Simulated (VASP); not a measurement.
Method: PBEsol GGA, VASP's PBE PAW potentials (set 64) (plane waves; VASP).

VASP input:

**INCAR**
```
ISMEAR = 0
LCHARG = .FALSE.
ENCUT = 400
PREC = Accurate
GGA = PS   ! PBEsol
LWAVE = .FALSE.
LORBIT = 11   ! lm-projected
LMAXMIX = 4
LASPH = .TRUE.
EDIFF = 1E-7
ICHARG = 11   ! fixed density
LREAL = .FALSE.   ! projection in real space or not
NELM = 100   ! most electronic steps
SYSTEM = InAgTe2
ALGO = Normal   ! blocked Davidson
SIGMA = 0.05   ! width (eV)
```

File POSCAR:
```
InAgTe2
1
   -3.2191686355     3.2191686355     6.3626841271
    3.2191686355    -3.2191686355     6.3626841271
    3.2191686355     3.2191686355    -6.3626841271
In Ag Te
2 2 4
Direct
  0.5000000000   0.5000000000   0.0000000000
  0.2500000000   0.7500000000   0.5000000000
  0.0000000000   0.0000000000   0.0000000000
  0.7500000000   0.2500000000   0.5000000000
  0.3750000000   0.3663208013   0.4913208013
  0.6336791987   0.1250000000   0.0086791987
  0.8750000000   0.8836791987   0.5086791987
  0.1163208013   0.6250000000   0.9913208013
```

**KPOINTS**
```
k-points along high-symmetry lines
10
Line-mode
Reciprocal
  0.000000   0.000000   0.000000 ! GAMMA
  0.000000   0.000000   0.500000 ! X

  0.000000   0.000000   0.500000 ! X
  0.250000   0.250000   0.250000 ! P

  0.250000   0.250000   0.250000 ! P
  0.000000   0.500000   0.000000 ! N

  0.000000   0.500000   0.000000 ! N
  0.000000   0.000000   0.000000 ! GAMMA

  0.000000   0.000000   0.000000 ! GAMMA
  0.500000   0.500000  -0.500000 ! M

  0.500000   0.500000  -0.500000 ! M
  0.313908   0.686092  -0.313908 ! S

 -0.313908   0.313908   0.313908 ! S_0
  0.000000   0.000000   0.000000 ! GAMMA

  0.000000   0.000000   0.500000 ! X
 -0.127815   0.127815   0.500000 ! R

  0.500000   0.500000  -0.127815 ! G
  0.500000   0.500000  -0.500000 ! M
```

POTCAR, in this order: In_d Ag Te (PBE.64 set). Program: vasp_std. Read from the step before: CHGCAR.

What VASP printed:

**OUTCAR**
```
 ion  position               nearest neighbor table
   1  0.500  0.500  0.000-   6 2.81   8 2.81   5 2.81   7 2.81
   2  0.250  0.750  0.500-   5 2.81   7 2.81   8 2.81   6 2.81
   3  0.000  0.000  0.000-   5 2.74   6 2.74   7 2.74   8 2.74
   4  0.750  0.250  0.500-   8 2.74   6 2.74   7 2.74   5 2.74
   5  0.375  0.366  0.491-   3 2.74   4 2.74   1 2.81   2 2.81
   6  0.634  0.125  0.009-   3 2.74   4 2.74   1 2.81   2 2.81
   7  0.875  0.884  0.509-   3 2.74   4 2.74   2 2.81   1 2.81
   8  0.116  0.625  0.991-   4 2.74   3 2.74   2 2.81   1 2.81
  LATTYP: Found a body centered tetragonal cell.
 ALAT       =     6.4383372710
 C/A-ratio  =     1.9764991672
 Subroutine PRICEL returns:
 Original cell was already a primitive cell.
 Subroutine GETGRP returns: Found  8 space group operations
The static configuration has the point symmetry S_4 .
 The point group associated with its full space group is D_2d.
The dynamic configuration has the point symmetry S_4 .
 Subroutine INISYM returns: Found  8 space group operations
   k-points           NKPTS =     90   k-points in BZ     NKDIM =     90   number of bands    NBANDS=     43
   number of dos      NEDOS =    301   number of ions     NIONS =      8
   total plane-waves  NPLWV = 157464
   dimension x,y,z NGX =    54 NGY =   54 NGZ =   54
   dimension x,y,z NGXF=   108 NGYF=  108 NGZF=  108
   ions per type =               2   2   4
   PREC   = accura    normal or accurate (medium, high low for compatibility)
   ISTART =      0    job   : 0-new  1-cont  2-samecut
   ICHARG =     11    charge: 1-file 2-atom 10-const
   ISPIN  =      1    spin polarized calculation?
   LNONCOLLINEAR =      F non collinear calculations
   LSORBIT =      F    spin-orbit coupling
   INIWAV =      1    electr: 0-lowe 1-rand  2-diag
   ENCUT  =  400.0 eV  29.40 Ry    5.42 a.u.  12.76 12.76 12.76*2*pi/ulx,y,z
   NELM   =    100;   NELMIN=  2; NELMDL= -5     # of ELM steps
   EDIFF  = 0.1E-06   stopping-criterion for ELM
   LREAL  =      F    real-space projection
   NLSPLINE    = F    spline interpolate recip. space projectors
   LMAXMIX     =    4 max onsite mixed and CHGCAR
   VOSKOWN=      0    Vosko Wilk Nusair interpolation
   EDIFFG = 0.1E-05   stopping-criterion for IOM
...
```

File OSZICAR:
```
       N       E                     dE             d eps       ncg     rms          rms(c)
DAV:   1     0.527594308933E+03    0.52759E+03   -0.26894E+04  7748   0.133E+03
DAV:   2     0.322624499357E+02   -0.49533E+03   -0.48225E+03  8252   0.342E+02
DAV:   3    -0.248411808215E+02   -0.57104E+02   -0.55804E+02  9263   0.135E+02
DAV:   4    -0.275834488328E+02   -0.27423E+01   -0.27298E+01  9300   0.301E+01
DAV:   5    -0.277138133269E+02   -0.13036E+00   -0.13031E+00 11695   0.669E+00
DAV:   6    -0.277162681590E+02   -0.24548E-02   -0.24547E-02 11059   0.761E-01
DAV:   7    -0.277163381300E+02   -0.69971E-04   -0.69970E-04 11697   0.143E-01
DAV:   8    -0.277163400059E+02   -0.18760E-05   -0.18765E-05 11201   0.219E-02
DAV:   9    -0.277163400742E+02   -0.68251E-07   -0.67977E-07 10301   0.435E-03
   1 F= -.27716340E+02 E0= -.27715580E+02  d E =-.152047E-02
```

### OUTCAR
```
 val. band max:        4.5458387794   @ k =   0.0000   0.0000   0.0000

 cond. band min:       4.6214135666   @ k =   0.0000   0.0000   0.0000



 k-point     1 :       0.0000    0.0000    0.0000
  band No.  band energies     occupation
      1     -10.2395      2.00000
      2     -10.2342      2.00000
      3     -10.2342      2.00000
      4     -10.1654      2.00000
      5     -10.1501      2.00000
      6     -10.1501      2.00000
      7     -10.0998      2.00000
      8     -10.0936      2.00000
      9     -10.0930      2.00000
     10     -10.0827      2.00000
     11      -7.3543      2.00000
     12      -6.2197      2.00000
     13      -6.2197      2.00000
     14      -6.2031      2.00000
     15      -1.7575      2.00000
     16      -0.7229      2.00000
     17      -0.0003      2.00000
     18       0.1218      2.00000
     19       0.1218      2.00000
     20       0.1328      2.00000
     21       0.3890      2.00000
     22       0.4516      2.00000
     23       0.5300      2.00000
     24       0.5300      2.00000
     25       0.7534      2.00000
     26       0.7606      2.00000
     27       0.8877      2.00000
     28       1.4415      2.00000
     29       1.4415      2.00000
     30       1.8916      2.00000
     31       2.1323      2.00000
     32       2.4809      2.00000
     33       2.4809      2.00000
     34       4.4644      1.99933
     35       4.4644      1.99933
     36       4.5458      1.72774
     37       4.6214      0.29848
     38       6.3372      0.00000
     39       6.4460      0.00000
     40       7.9435      0.00000
     41       7.9436      0.00000
     42       8.1992      0.00000
     43       8.5984      0.00000

 k-point     2 :       0.0000    0.0000    0.0556
  band No.  band energies     occupation
      1     -10.2396      2.00000
      2     -10.2344      2.00000
      3     -10.2336      2.00000
      4     -10.1653      2.00000
      5     -10.1508      2.00000
      6     -10.1503      2.00000
...
```

The density is held fixed in this step, so its total energy and stress have no physical meaning. Unless said otherwise, spin-orbit coupling is left out, though it shifts the bands of the heavy elements here.

The structure comes from a computed database's InAgTe2 entry (I-42d); how it stands against other phases isn't given here. It was relaxed first.
